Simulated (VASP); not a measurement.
# CHI₂Br: screened Coulomb integrals of an active space by constrained RPA

CHI₂Br, molecule in box, 5 atoms in the cell. PBE, constrained RPA for the effective Coulomb interaction; PAW potentials Br_GW, C_GW, I_GW, H_GW (PBE set).

Room added around the molecule (Å): 8; Target states: HOMO-1 to LUMO+1; Empty bands asked for: 387; Cutoff of the response function (eV): 80.

## Input

INCAR.step1:
```
SYSTEM = HCI2Br
ENCUT = 420
PREC = Accurate
ISMEAR = -1
SIGMA = 0.02
LASPH = .TRUE.
EDIFF = 1E-7
GGA = PE
ALGO = Normal
NELM = 150
LWAVE = .TRUE.
LCHARG = .FALSE.
```

INCAR.step2, as INCAR.step1 but for:
```
- NELM = 150
+ NELM = 40
+ NELMIN = 12
+ NBANDS = 400
+ LOPTICS = .TRUE.
```

INCAR.step3:
```
ALGO = CRPA ; ENCUT = 420
ENCUTGW = 80 ; GGA = PE
ISMEAR = -1 ; LASPH = T
LCHARG = F ; LOCALIZED_BASIS = BLOCH
LWAVE = F ; NBANDS = 400
NCRPA_BANDS = 12 13 14 15 ; NTARGET_STATES = 12 13 14 15
PREC = Accurate ; PRECFOCK = Fast
SIGMA = 0.02
```

KPOINTS:
```
k-points
0
Gamma
  1 1 1
```

POSCAR:
```
HCI2Br
1.0
   10.9200000000      0.0000000000      0.0000000000
    0.0000000000     10.4900000000      0.0000000000
    0.0000000000      0.0000000000     11.2500000000
Br C I H
1 1 2 1
Direct
    0.4327793100      0.5565014300      0.6445911100
    0.5027701500      0.5322211700      0.4895777700
    0.6335851600      0.3815538600      0.4868488900
    0.3664148400      0.5121258300      0.3554088900
    0.5527518400      0.6184461400      0.4683244500
```

Commands (each step's output is kept before the next begins):
```
cat potpaw_PBE.64/Br_GW/POTCAR potpaw_PBE.64/C_GW/POTCAR potpaw_PBE.64/I_GW/POTCAR potpaw_PBE.64/H_GW/POTCAR > POTCAR
cp INCAR.step1 INCAR
mpirun -np 4 vasp_std > vasp.out
cp INCAR.step2 INCAR
mpirun -np 4 vasp_std > vasp.out
cp INCAR.step3 INCAR
mpirun -np 4 vasp_std > vasp.out
```

## Result

- Screened Coulomb integral, mean over all pairs of target states (eV): 5.20
- Bare Coulomb integral, mean over all pairs (eV): 6.63
- Screened exchange between different states, mean (eV): 0.25
- Bare exchange between different states, mean (eV): 0.42

Target levels:

| Band | Energy (eV) | Occupation |
|---|---|---|
| 12 | -5.87 | 1.00 |
| 13 | -5.51 | 1.00 |
| 14 | -2.57 | 0.00 |
| 15 | -1.16 | 0.00 |

Screened density-density integrals (eV):

| Band | 12 | 13 | 14 | 15 |
|---|---|---|---|---|
| 12 | 5.56 | 5.23 | 5.07 | 4.99 |
| 13 | 5.23 | 5.63 | 5.06 | 4.99 |
| 14 | 5.07 | 5.06 | 5.42 | 5.21 |
| 15 | 4.99 | 4.99 | 5.21 | 5.54 |

Screened exchange integrals (eV):

| Band | 12 | 13 | 14 | 15 |
|---|---|---|---|---|
| 12 | 5.56 | 0.25 | 0.19 | 0.13 |
| 13 | 0.25 | 5.63 | 0.14 | 0.13 |
| 14 | 0.19 | 0.14 | 5.42 | 0.64 |
| 15 | 0.13 | 0.13 | 0.64 | 5.54 |

Bare density-density integrals (eV):

| Band | 12 | 13 | 14 | 15 |
|---|---|---|---|---|
| 12 | 7.07 | 6.59 | 6.30 | 6.20 |
| 13 | 6.59 | 7.15 | 6.23 | 6.16 |
| 14 | 6.30 | 6.23 | 7.18 | 7.04 |
| 15 | 6.20 | 6.16 | 7.04 | 7.72 |

Limits: another level lies only 0.11 eV from the targets, so small changes of the settings can swap it in.

VASP 6.6.1 took 103 s on 4 cores (AMD EPYC 9R45 (Zen 5)), a shared host.
